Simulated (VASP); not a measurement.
All values below come from revPBE GGA, VASP's PBE PAW potentials (set 64) (plane waves; VASP).

The input files of a VASP run:

**INCAR**
```
SYSTEM = HfS2
PREC = Accurate
ENCUT = 520
EDIFF = 1E-7
NELM = 100
ALGO = Normal
LREAL = .FALSE.
LASPH = .TRUE.
ISMEAR = -5
GGA = RE
LMAXMIX = 6
LWAVE = .FALSE.
LCHARG = .TRUE.
LORBIT = 11
NEDOS = 601
ISIF = 2
LEFG = .TRUE.
```

File KPOINTS:
```
Automatic mesh
0
Gamma
8 8 3
0 0 0
```

POSCAR:
```
HfS2
1
    1.8351286330    -3.1785358095     0.0000000000
    1.8351286330     3.1785358095     0.0000000000
    0.0000000000     0.0000000000     7.8119588261
Hf S
1 2
Direct
  0.0000000000   0.0000000000   0.0000000000
  0.3333330000   0.6666670000   0.1848365233
  0.6666670000   0.3333330000   0.8151634767
```

POTCAR, in this order: Hf_pv S (PBE.64 set). Program: vasp_std.

Without a dispersion term in the relaxation, distances and binding between the weakly bound layers, chains or molecules are unreliable, and so is what depends on them.

Predict the energy per atom (σ→0).

| Property | Result |
|---|---|
| energy per atom (σ→0) | -7.370 eV/atom |

OSZICAR:
```
...
DAV:  10    -0.221114195354E+02    0.14641E-03   -0.36542E-03  1002   0.340E-01    0.327E-01
DAV:  11    -0.221113407157E+02    0.78820E-04   -0.10581E-03  1071   0.200E-01    0.314E-01
DAV:  12    -0.221112913148E+02    0.49401E-04   -0.10710E-04  1060   0.686E-02    0.155E-01
DAV:  13    -0.221112710245E+02    0.20290E-04   -0.31734E-05  1030   0.406E-02    0.200E-02
DAV:  14    -0.221112641408E+02    0.68836E-05   -0.73812E-06  1093   0.198E-02    0.844E-03
DAV:  15    -0.221112639974E+02    0.14342E-06   -0.25987E-07   930   0.430E-03    0.481E-03
DAV:  16    -0.221112640067E+02   -0.92762E-08   -0.15469E-07   927   0.272E-03
   1 F= -.22111264E+02 E0= -.22111264E+02  d E =0.000000E+00
```

The compound is HfS2 in the 1T layered structure. It was relaxed first, which changed the volume by +37 %.
